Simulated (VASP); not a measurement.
Wanted: the native input for a VASP 6.6.1 run.

| Quantity | Value |
| --- | --- |
| Task | single point |
| Functional | PBE |
| Potentials or basis | VASP PAW PBE potentials, release 64 (Sn_d, F) |
| Cutoff | 520 eV |
| k mesh | 15 × 15 × 1 |
| Occupations | fermi-dirac, width 0.03 eV |
| Spin | no spin polarisation |
| Dipole correction | yes |
| Electric field (eV/Å) | 0.2 |
| Further INCAR settings | ALGO = Fast; EDIFF = 1e-06; NBANDS = 21; EFIELD = -0.2 |

The structure of SnF2 (H1 sheet) lies in POSCAR:

```
SnF2
1.0
    3.6440314686      0.0000000000      0.0000000000
   -1.8220157343      3.1558238240      0.0000000000
    0.0000000000      0.0000000000     18.5439000000
Sn F
1 2
Direct
    0.0000000000      0.0000000000      0.5000000000
    0.3333333333      0.6666666667      0.5685905423
    0.3333333333      0.6666666667      0.4314094577
```

The input as run:

INCAR

```
PREC = Accurate
ENCUT = 520
EDIFF = 1E-6
ISMEAR = -1
SIGMA = 0.03
LREAL = False
LASPH = True
NELM = 100
ALGO = Fast
ISIF = 2
LWAVE = False
LCHARG = False
LDIPOL = True
IDIPOL = 3
DIPOL = 0.5 0.5 0.500
GGA = PE
NBANDS = 21
EFIELD = -0.2
```

KPOINTS

```
regular mesh
0
Gamma
  15 15 1
```

Potentials or basis: VASP PAW PBE potentials, release 64 (Sn_d, F).

Command:

```sh
$ cat potpaw_PBE.64/Sn_d/POTCAR potpaw_PBE.64/F/POTCAR > POTCAR
$ mpirun -np 1 vasp_std > vasp.out
```

Results of the run:

| Property | Result |
| --- | --- |
| Largest force | 0.150 eV/Å |
| Band gap on the k mesh | 2.48 eV, indirect (least direct gap 2.82 eV) |

Caveat: spin-orbit coupling is left out, which moves the levels of the heavy elements.

Wall time 3 min on 1 thread of Intel(R) Xeon(R) 6975P-C (Granite Rapids), with other jobs on the host, peak memory 0.37 GiB.
